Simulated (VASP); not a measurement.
Computed with PBE GGA, VASP's PBE PAW potentials (set 64) (plane waves; VASP).

Input for VASP

**INCAR**
```
# general
SYSTEM  =  Be
PREC    =  Accurate
ENCUT   =  400
LREAL   =  .FALSE.   # projection in real space or not
LASPH   =  .TRUE.

# electronic loop
EDIFF   =  1E-6   # SCF stop (eV)
NELM    =  100   # most electronic steps
ALGO    =  Normal   # blocked Davidson

# smearing
ISMEAR  =  -5

# functional
GGA     =  PE   # PBE

# ions
ISIF    =  2   # forces and stress, cell fixed

# output
LWAVE   =  .FALSE.
LCHARG  =  .FALSE.
```

KPOINTS:
```
Automatic mesh
0
Gamma
17 17 9
0 0 0
```

File POSCAR:
```
Be
2.2997750
  0.4890708874  -0.8722440239   0.0000000000
  0.4890708874   0.8722440239   0.0000000000
  0.0000000000   0.0000000000   1.5295800676
Be
2
direct
  0.3333330000   0.6666670000   0.2500000000
  0.6949610000   0.3616270000   0.7500000000
```

POTCAR, in this order: Be (PBE.64 set). Program: vasp_std.

For a metal the tetrahedron method with Blöchl corrections gives inexact stress and forces.

Question: What does the run give for the energy per atom (σ→0), largest force, band gap (on the k-mesh)?

Answer: 
| Property | Result |
|---|---|
| energy per atom (σ→0) | -3.755 eV/atom |
| band gap (on the k-mesh) | none (metal, semimetal or under 0.01 eV) |
| largest force | 0.253 eV/Å |

OSZICAR:
```
...
DAV:   4    -0.757581502651E+01   -0.20476E-04   -0.20476E-04 13032   0.113E-01
DAV:   5    -0.757581505532E+01   -0.28807E-07   -0.26898E-07 10680   0.161E-03    0.123E+00
DAV:   6    -0.752891504173E+01    0.46900E-01   -0.65438E-03  9990   0.115E+00    0.753E-01
DAV:   7    -0.751020116598E+01    0.18714E-01   -0.73577E-03 10146   0.120E+00    0.300E-02
DAV:   8    -0.751018365639E+01    0.17510E-04   -0.14976E-05 12660   0.423E-02    0.961E-03
DAV:   9    -0.751018156331E+01    0.20931E-05   -0.25359E-06 10890   0.193E-02    0.908E-04
DAV:  10    -0.751018159708E+01   -0.33770E-07   -0.38335E-09  6822   0.615E-04
   1 F= -.75101816E+01 E0= -.75101816E+01  d E =0.000000E+00
```

The compound is Be in a distorted hcp structure: the cell is sheared and no longer hexagonal (γ = 121.4°). The cell was not relaxed at this level, atoms are displaced from their ideal sites. The run is one of a series of settings (ISMEAR = -5, SIGMA removed against the base run), some of them coarse on purpose.
